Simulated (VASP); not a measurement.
Consider the following.

```xyz
4
Lattice="2.2400 -3.3350 0.0000 2.2400 3.3350 0.0000 0.0000 0.0000 8.7200" Properties=species:S:1:pos:R:3 pbc="T T T"
Br     3.8686    -0.0045     7.7688
Br     2.8621    -0.0082     3.3554
Br     1.6250    -0.0031     5.3335
Br     0.6044     0.0158     0.9822
```

Method: PBE GGA, VASP's PBE PAW potentials (set 64) (plane waves; VASP 6.6.1). Numerical set-up: 300 eV cut-off, 5×5×3 Γ-centred mesh, Gaussian smearing of 0.020 eV, potentials Br.

Give the force on each atom (eV/Å).

| atom | Fx | Fy | Fz |
|---|---|---|---|
| Br1 | -0.476 | 0.003 | -0.910 |
| Br2 | 0.149 | 0.010 | -0.315 |
| Br3 | -0.144 | -0.004 | 0.348 |
| Br4 | 0.471 | -0.009 | 0.877 |

Give the stress tensor in GPa (positive for a compressed cell).

```
1.25  0.01  0.86
0.01  1.59  0.02
0.86  0.02  2.58
```
The pressure is its mean diagonal, 1.81 GPa.

The structure is a typed Br crystal. The cell was not relaxed at this level, atoms are displaced from their ideal sites.
